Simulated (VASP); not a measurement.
OSZICAR of a VASP run on YN (space group Fm-3m):

**OSZICAR**
```
       N       E                     dE             d eps       ncg     rms          rms(c)
DAV:   1     0.528228306149E+02    0.52823E+02   -0.87423E+03  1728   0.134E+03
DAV:   2    -0.205168896036E+02   -0.73340E+02   -0.68517E+02  2300   0.251E+02
DAV:   3    -0.234483238294E+02   -0.29314E+01   -0.29136E+01  2204   0.437E+01
DAV:   4    -0.235354140395E+02   -0.87090E-01   -0.87059E-01  2264   0.689E+00
DAV:   5    -0.235373565728E+02   -0.19425E-02   -0.19424E-02  2244   0.807E-01    0.348E+01
DAV:   6    -0.201589217547E+02    0.33784E+01   -0.17860E+01  1948   0.309E+01    0.361E+01
DAV:   7    -0.199292319218E+02    0.22969E+00   -0.12684E+00  2180   0.844E+00    0.255E+01
DAV:   8    -0.198961905721E+02    0.33041E-01   -0.27242E-01  2040   0.462E+00    0.732E+00
DAV:   9    -0.198875101099E+02    0.86805E-02   -0.33967E-02  2076   0.160E+00    0.732E-01
DAV:  10    -0.198875869964E+02   -0.76887E-04   -0.71825E-04  2156   0.251E-01    0.586E-01
DAV:  11    -0.198876603109E+02   -0.73314E-04   -0.37620E-04  1924   0.215E-01    0.718E-02
DAV:  12    -0.198876582659E+02    0.20450E-05   -0.12629E-05  2276   0.343E-02    0.423E-02
DAV:  13    -0.198876581154E+02    0.15054E-06   -0.18624E-06  1884   0.943E-03
   1 F= -.19887658E+02 E0= -.19887661E+02  d E =-.198877E+02
       N       E                     dE             d eps       ncg     rms          rms(c)
DAV:   1    -0.198880405832E+02   -0.38232E-03   -0.85759E-03  2384   0.826E-01    0.221E-01
DAV:   2    -0.198877054298E+02    0.33515E-03   -0.71509E-04  2160   0.235E-01    0.910E-02
DAV:   3    -0.198876357886E+02    0.69641E-04   -0.40446E-04  2704   0.138E-01    0.102E-01
DAV:   4    -0.198876368434E+02   -0.10547E-05   -0.32535E-05  2296   0.420E-02    0.669E-02
DAV:   5    -0.198876486077E+02   -0.11764E-04   -0.16623E-05  2768   0.249E-02    0.680E-03
DAV:   6    -0.198876488939E+02   -0.28622E-06   -0.17693E-06  1408   0.110E-02
   2 F= -.19887649E+02 E0= -.19887653E+02  d E =0.922145E-05
       N       E                     dE             d eps       ncg     rms          rms(c)
DAV:   1    -0.198878055868E+02   -0.15698E-03   -0.29279E-03  2440   0.479E-01    0.129E-01
DAV:   2    -0.198876891168E+02    0.11647E-03   -0.23724E-04  2184   0.135E-01    0.533E-02
DAV:   3    -0.198876661158E+02    0.23001E-04   -0.14096E-04  2720   0.805E-02    0.601E-02
DAV:   4    -0.198876665379E+02   -0.42210E-06   -0.10468E-05  2220   0.239E-02    0.394E-02
DAV:   5    -0.198876706452E+02   -0.41073E-05   -0.60115E-06  2680   0.145E-02    0.381E-03
DAV:   6    -0.198876707253E+02   -0.80154E-07   -0.47526E-07   972   0.614E-03
   3 F= -.19887671E+02 E0= -.19887674E+02  d E =-.126100E-04
```

Problem. Which electronic solver shows in the log?

Solution. It is blocked Davidson (ALGO = Normal, or the opening steps of other solvers). The INCAR had ALGO = Normal.

Problem. Can the final energy be trusted as converged?

Solution. The calculation finished and met its thresholds. It stopped with EDIFF = 1E-6, NELM = 100, NSW = 60 and EDIFFG = -0.01 after 3 ionic steps (LDA (Ceperley-Alder, Perdew-Zunger), plane waves, VASP's LDA PAW potentials (set 64)).

The structure comes from a computed database's YN entry (Fm-3m); how it stands against other phases isn't given here. This run relaxes it. Symmetry was kept, so distortions that lower it aren't found. The start is the result of an earlier pass.
